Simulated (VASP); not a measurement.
Level of theory: PBE GGA, VASP's PBE PAW potentials (set 64) (plane waves; VASP).

The input files of a VASP run:

File KPOINTS:
```
Automatic mesh
0
Gamma
5 5 5
0 0 0
```

POSCAR:
```
Na2S
1
    0.0000000000     3.3354000000     3.3354000000
    3.3354000000     0.0000000000     3.3354000000
    3.3354000000     3.3354000000     0.0000000000
Na S
2 1
Direct
  0.2500000000   0.2500000000   0.2500000000
  0.7500000000   0.7500000000   0.7500000000
  0.0000000000   0.0000000000   0.0000000000
```

### INCAR
```
EDIFF  =  1E-6   ! SCF stop (eV)
AMIX  =  0.1
NELM  =  100
GGA  =  PE
LASPH  =  .True.   ! aspherical one-centre terms
SYSTEM  =  Na2S
ISMEAR  =  0
LWAVE  =  .False.
ENCUT  =  400   ! plane-wave cut-off (eV)
IMIX  =  4
ALGO  =  Normal   ! blocked Davidson
BMIX  =  1.0
SIGMA  =  0.05
LCHARG  =  .False.
PREC  =  Accurate
ISIF  =  2
LREAL  =  .False.
```

POTCAR, in this order: Na_pv S (PBE.64 set). Program: vasp_std.

What VASP printed:

**OSZICAR**
```
       N       E                     dE             d eps       ncg     rms          rms(c)
DAV:   1     0.134454448421E+03    0.13445E+03   -0.94360E+03   280   0.124E+03
DAV:   2     0.469620833705E-01   -0.13441E+03   -0.13091E+03   298   0.336E+02
DAV:   3    -0.106076098235E+02   -0.10655E+02   -0.10610E+02   340   0.941E+01
DAV:   4    -0.108290873465E+02   -0.22148E+00   -0.22124E+00   334   0.141E+01
DAV:   5    -0.108329940425E+02   -0.39067E-02   -0.39064E-02   366   0.195E+00    0.364E+00
DAV:   6    -0.104491706204E+02    0.38382E+00   -0.20172E-01   332   0.220E+00    0.316E+00
DAV:   7    -0.995449260756E+01    0.49468E+00   -0.20280E+00   302   0.662E+00    0.305E+00
DAV:   8    -0.998301301251E+01   -0.28520E-01   -0.16079E-01   286   0.256E+00    0.113E+00
DAV:   9    -0.996360265599E+01    0.19410E-01   -0.77972E-02   298   0.160E+00    0.791E-01
DAV:  10    -0.996272117831E+01    0.88148E-03   -0.34948E-03   310   0.391E-01    0.482E-01
DAV:  11    -0.996259267571E+01    0.12850E-03   -0.33626E-04   340   0.126E-01    0.715E-01
DAV:  12    -0.996308743382E+01   -0.49476E-03   -0.28109E-03   292   0.455E-01    0.227E-02
DAV:  13    -0.996309535895E+01   -0.79251E-05   -0.34267E-05   340   0.514E-02    0.200E-02
DAV:  14    -0.996309165340E+01    0.37055E-05   -0.40840E-06   328   0.366E-02    0.212E-02
DAV:  15    -0.996309915968E+01   -0.75063E-05   -0.17348E-05   280   0.366E-02    0.204E-02
DAV:  16    -0.996309920581E+01   -0.46126E-07   -0.12468E-06   314   0.685E-03
   1 F= -.99630992E+01 E0= -.99630992E+01  d E =-.277384E-16
```

**OUTCAR**
```
------------------------ aborting loop because EDIFF is reached ----------------------------------------
  FORCE on cell =-STRESS in cart. coord.  units (eV):
  Direction    XX          YY          ZZ          XY          YZ          ZX
  --------------------------------------------------------------------------------------
  Total       -0.6220140     -0.6220140     -0.6220140      0.0000000      0.0000000     -0.0000000
  in kB      -13.4287938    -13.4287938    -13.4287938      0.0000000      0.0000000     -0.0000000
  external PRESSURE =     -13.4287938 kB  Pullay stress =       0.0000000 kB
  volume of cell :       74.21
      direct lattice vectors                 reciprocal lattice vectors
     0.000000000  3.335400000  3.335400000    -0.149907058  0.149907058  0.149907058
     3.335400000  0.000000000  3.335400000     0.149907058 -0.149907058  0.149907058
     3.335400000  3.335400000  0.000000000     0.149907058  0.149907058 -0.149907058
 POSITION                                       TOTAL-FORCE (eV/Angst)
 -----------------------------------------------------------------------------------
      1.66770      1.66770      1.66770         0.000000      0.000000      0.000000
      5.00310      5.00310      5.00310        -0.000000     -0.000000     -0.000000
      0.00000      0.00000      0.00000         0.000000      0.000000      0.000000
 -----------------------------------------------------------------------------------
    total drift:                               -0.000000     -0.000000      0.000000
  FREE ENERGIE OF THE ION-ELECTRON SYSTEM (eV)
  ---------------------------------------------------
  free  energy   TOTEN  =        -9.9630992058 eV

  energy  without entropy=       -9.9630992058  energy(sigma->0) =       -9.96309921
```
(Selected blocks of OUTCAR.)

The compound is Na2S in the antifluorite structure. The cell was not relaxed at this level. The run is one of a series of settings (AMIX = 0.1, BMIX = 1.0, IMIX = 4 against the base run), some of them coarse on purpose.
